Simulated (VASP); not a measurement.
Here is a VASP 6.6.1 calculation.

Contents of INCAR:

```
ALGO     = Fast           # electronic algorithm
EDIFF    = 1E-6           # SCF threshold, eV
ENCUT    = 520            # plane-wave cutoff, eV
GGA      = PE             # functional
ISIF     = 2              # what is computed and relaxed
ISMEAR   = 0              # smearing method
LASPH    = True           # aspherical terms in the spheres
LCHARG   = True           # write CHGCAR
LELF     = True           # ELF
LREAL    = False          # projectors in reciprocal space
LVHAR    = True         
LWAVE    = False          # write WAVECAR
NBANDS   = 29             # bands
NELM     = 100            # most SCF steps
PREC     = Accurate       # precision mode
SIGMA    = 0.1            # smearing width, eV
```

The input KPOINTS:

```
k-points
0
Gamma
  6 6 4
```

File POSCAR:

```
Cd2O3
1.0
    3.5403198951      0.0000000000      0.0000000000
   -1.7701599475      3.0660069667      0.0000000000
    0.0000000000      0.0000000000      6.1478834943
Cd O
2 3
Direct
    0.3333333333      0.6666666667      0.2230404550
    0.6666666667      0.3333333333      0.7769595450
    0.0000000000      0.0000000000      0.0000000000
    0.3333333333      0.6666666667      0.6491173261
    0.6666666667      0.3333333333      0.3508826739
```

Potentials or basis: VASP PAW PBE potentials, release 64 (Cd, O).

Launch:

```sh
$ cat potpaw_PBE.64/Cd/POTCAR potpaw_PBE.64/O/POTCAR > POTCAR
$ mpirun -np 1 vasp_std > vasp.out
```

Predict the largest force.

0.075 eV/Å.

What does it give for the pressure?

1.5 GPa.

Stress tensor (GPa, compression positive):
```
1.79 0.00 0.00
0.00 1.79 0.00
0.00 0.00 1.01
```

Cost: the PBE single point behind this (5 atoms in its input) took 35 s (wall time) on one MPI rank of AMD EPYC 9R14 (Zen 4). The host was shared with other jobs, which can slow a run.
